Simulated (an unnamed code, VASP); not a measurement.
**Na3SnP in VASP and in the unnamed code**

```xyz
5
Lattice="4.5736 0.0000 0.0000 0.0000 4.5736 0.0000 0.0000 0.0000 4.5736" Properties=species:S:1:pos:R:3 pbc="T T T"
Sn    0.0000    0.0000    0.0000
Na    0.0000    2.2868    2.2868
Na    2.2868    0.0000    2.2868
Na    2.2868    2.2868    0.0000
P     2.2868    2.2868    2.2868
```

The cell was built by a generator and needn't be a form met in nature.

Alike in both runs: task single point; functional PBEsol; k mesh 4 × 4 × 4; occupations gaussian, width 0.0165 eV; no spin polarisation.

|  | VASP | unnamed code |
| --- | --- | --- |
| version | VASP 6.6.1 | unnamed code |
| potentials or method | VASP PAW PBE potentials, release 64 (Sn_d, Na_pv, P) | PAW plane waves |
| plane-wave cutoff (eV) | 520 | 420 |
| valence electrons in the cell | 40 | 46 |

|  | VASP | unnamed code | unnamed code less VASP |
| --- | --- | --- | --- |
| gap on the k mesh at the Fermi level (eV) | none | none | - |
| pressure (GPa) | 22.4 | 22.1 | -0.29 |

A gap of «none» marks a metal or a gap that the smearing closes. With one functional, cell and mesh, what is left measures potentials, basis and numerics. The two sets of potentials don't hold the same shells in valence.

Caveats: so large a pressure means that the cell lies far from this level's equilibrium, or that cutoff or potentials fall short (VASP); the potentials were made for another functional, which shifts forces and pressure (VASP).

Run times:

|  | VASP | unnamed code |
| --- | --- | --- |
| wall time | not given | 2.2 s |
| run on | 1 core | 1 thread |
| processor | Intel Xeon Platinum 8259CL (Skylake/Cascade Lake) | Arm Neoverse V2 |
| launch command | `mpirun -np 1 vasp_std > vasp.out` | `dft run input.yaml --threads 1 --pin off --max-ram 2560MiB --backend cpu --events-out ev --progress --plain --runs-dir out` |

Each run was timed once on a host shared with other jobs, which can slow it. A time includes anything else that the run computed. The unnamed code was a development build.
